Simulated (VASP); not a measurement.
Here is the system:

```
CaTe
1.0
    0.00000     3.19461     3.19461
    3.19461     0.00000     3.19461
    3.19461     3.19461     0.00000
Ca Te
1 1
Cartesian
  0.00000   0.00000   0.00000
  3.19461   3.19461   3.19461
```

Method: r2SCAN meta-GGA, VASP's PBE PAW potentials (set 64) (plane waves; VASP). Run with 520 eV cut-off, 8×8×8 Γ-centred mesh, tetrahedra with Blöchl corrections, potentials Ca_sv Te.

Unless said otherwise, spin-orbit coupling is left out, though it shifts the bands of the heavy elements here.

Problem. Give the energies of bands 6 to 11 at the high-symmetry points, in eV from the valence-band maximum.

Solution. 
```
band     Γ      X      U      L      W
----  ----  -----  -----  -----  -----
6     0.00  -2.74  -2.45  -3.36  -2.16
7     0.00  -1.10  -2.18  -1.15  -2.16
8     0.00  -1.10  -1.18  -1.15  -1.76
9     3.43   1.96   3.05   4.23   4.14
10    3.43   4.04   4.87   5.00   4.14
11    3.43   4.53   5.19   5.00   4.41
```

The gap is indirect, 1.96 eV, from the valence maximum at Γ to the conduction minimum at X.

The compound is CaTe in the rock salt structure. It was relaxed first.
